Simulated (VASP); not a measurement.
Output of a VASP run:

**OSZICAR**
```
...
DAV:   8    -0.238512507306E+02    0.58440E-06   -0.12572E-06   595   0.685E-03
   4 F= -.20369996E+02 E0= -.20369960E+02  d E =-.146568E-01
       N       E                     dE             d eps       ncg     rms          rms(c)
DAV:   1    -0.238137823330E+02    0.37469E-01   -0.31440E+00   840   0.106E+01    0.116E+00
DAV:   2    -0.238083919435E+02    0.53904E-02   -0.14893E-01  1036   0.271E+00    0.126E+00
DAV:   3    -0.238048260738E+02    0.35659E-02   -0.37089E-03  1092   0.478E-01    0.710E-01
DAV:   4    -0.238018299757E+02    0.29961E-02   -0.69383E-03  1036   0.575E-01    0.184E-01
DAV:   5    -0.238017344177E+02    0.95558E-04   -0.52753E-04  1176   0.180E-01    0.124E-01
DAV:   6    -0.238017284417E+02    0.59760E-05   -0.52422E-05  1094   0.507E-02    0.844E-02
DAV:   7    -0.238017326781E+02   -0.42364E-05   -0.12616E-05  1078   0.220E-02    0.113E-02
DAV:   8    -0.238017312257E+02    0.14525E-05   -0.39823E-06   959   0.118E-02    0.110E-02
DAV:   9    -0.238017311807E+02    0.45005E-07   -0.57117E-07   518   0.447E-03
   5 F= -.20379602E+02 E0= -.20379316E+02  d E =-.242622E-01
       N       E                     dE             d eps       ncg     rms          rms(c)
DAV:   1    -0.237931007579E+02    0.86305E-02   -0.35128E-01   840   0.419E+00    0.566E-01
DAV:   2    -0.237890752042E+02    0.40256E-02   -0.18536E-02  1036   0.983E-01    0.313E-01
DAV:   3    -0.237883457640E+02    0.72944E-03   -0.14342E-03  1131   0.248E-01    0.140E-01
DAV:   4    -0.237880887694E+02    0.25699E-03   -0.36798E-04  1057   0.121E-01    0.706E-02
DAV:   5    -0.237880576989E+02    0.31070E-04   -0.57676E-05  1072   0.537E-02    0.501E-02
DAV:   6    -0.237880582395E+02   -0.54062E-06   -0.87996E-06  1113   0.215E-02
   6 F= -.20381038E+02 E0= -.20380757E+02  d E =-.143665E-02
       N       E                     dE             d eps       ncg     rms          rms(c)
DAV:   1    -0.237883148667E+02   -0.25717E-03   -0.10021E-04   840   0.704E-02    0.110E-02
DAV:   2    -0.237883134727E+02    0.13940E-05   -0.58537E-06  1071   0.167E-02    0.736E-03
DAV:   3    -0.237883132455E+02    0.22723E-06   -0.39950E-07   483   0.466E-03
   7 F= -.20381039E+02 E0= -.20380757E+02  d E =-.143699E-02
       N       E                     dE             d eps       ncg     rms          rms(c)
DAV:   1    -0.238106033690E+02   -0.22290E-01   -0.13050E-01   847   0.265E+00    0.118E+00
DAV:   2    -0.238081442252E+02    0.24591E-02   -0.10644E-02  1106   0.674E-01    0.286E-01
DAV:   3    -0.238074997101E+02    0.64452E-03   -0.10200E-03  1008   0.233E-01    0.138E-01
DAV:   4    -0.238073750424E+02    0.12467E-03   -0.34497E-04  1120   0.139E-01    0.133E-01
DAV:   5    -0.238073748514E+02    0.19109E-06   -0.93660E-06  1022   0.245E-02
   8 F= -.20380620E+02 E0= -.20380331E+02  d E =0.418500E-03
       N       E                     dE             d eps       ncg     rms          rms(c)
DAV:   1    -0.237963361751E+02    0.11039E-01   -0.59450E-02   847   0.179E+00    0.753E-01
DAV:   2    -0.237952357610E+02    0.11004E-02   -0.46169E-03  1099   0.449E-01    0.189E-01
DAV:   3    -0.237949530180E+02    0.28274E-03   -0.46299E-04   980   0.155E-01    0.811E-02
DAV:   4    -0.237949018123E+02    0.51206E-04   -0.14920E-04  1120   0.912E-02    0.811E-02
DAV:   5    -0.237949019765E+02   -0.16419E-06   -0.39975E-06  1008   0.160E-02
   9 F= -.20381199E+02 E0= -.20380916E+02  d E =-.160867E-03
```

OUTCAR:
```
------------------------ aborting loop because EDIFF is reached ----------------------------------------
  FORCE on cell =-STRESS in cart. coord.  units (eV):
  Direction    XX          YY          ZZ          XY          YZ          ZX
  --------------------------------------------------------------------------------------
  Total        3.4107003      3.4106990      3.4054712      0.0000000     -0.0000000      0.0000000
  in kB       99.9120506     99.9120143     99.7588702      0.0000000     -0.0000000      0.0000000
  external PRESSURE =      -0.1390216 kB  Pullay stress =     100.0000000 kB
  volume of cell :       54.69
      direct lattice vectors                 reciprocal lattice vectors
     1.726717762 -2.990762352  0.000000000     0.289566721 -0.167181454 -0.000000000
     1.726717762  2.990762352 -0.000000000     0.289566721  0.167181454 -0.000000000
     0.000000000 -0.000000000  5.295451676    -0.000000000  0.000000000  0.188841304
  FREE ENERGIE OF THE ION-ELECTRON SYSTEM (eV)
  ---------------------------------------------------
  free  energy   TOTEN  =       -23.7949019765 eV

  energy  without entropy=      -23.7943350418  energy(sigma->0) =      -23.79461851
  enthalpy is  TOTEN    =       -20.3811993675 eV   P V=        3.4137026090

 reached required accuracy - stopping structural energy minimisation
```
(Selected blocks of OUTCAR.)

File POSCAR:
```
HfS2
1
    1.7580747497    -3.0450744444     0.0000000000
    1.7580747497     3.0450744444     0.0000000000
    0.0000000000     0.0000000000     5.4478130875
Hf S
1 2
Direct
  0.0000000000   0.0000000000   0.0000000000
  0.3333330000   0.6666670000   0.2683975895
  0.6666670000   0.3333330000   0.7316024105
```

Question: Write an INCAR and KPOINTS that could have produced this output.

Answer: One answer among several that fit: the input of the run itself, PBEsol GGA, plane waves, VASP's PBE PAW potentials (set 64).

KPOINTS:
```
Automatic mesh
0
Gamma
7 7 4
0 0 0
```

**INCAR**
```
! general
SYSTEM  = HfS2
PREC    = Accurate
ENCUT   = 500
LREAL   = .False.
LASPH   = .True.

! electronic loop
EDIFF   = 1E-6
NELM    = 100
ALGO    = Normal
LMAXMIX = 6

! smearing
ISMEAR  = 0
SIGMA   = 0.05

! functional
GGA     = PS

! ions
IBRION  = 2
NSW     = 40
ISIF    = 3
EDIFFG  = -0.02
PSTRESS = 100

! output
LWAVE   = .False.
LCHARG  = .False.
```

POTCAR, in this order: Hf_pv S (PBE.64 set). Program: vasp_std.

Energy and stress use the plane-wave basis of the starting cell. Without a dispersion term in the relaxation, distances and binding between the weakly bound layers, chains or molecules are unreliable, and so is what depends on them.

The compound is HfS2 in the 1T layered structure. This run relaxes it under an external pressure of 10 GPa. Symmetry was kept, so distortions that lower it aren't found. The k-mesh is coarse (spacing up to 0.30 per Å, 2π included), so the numbers may not be converged in it.
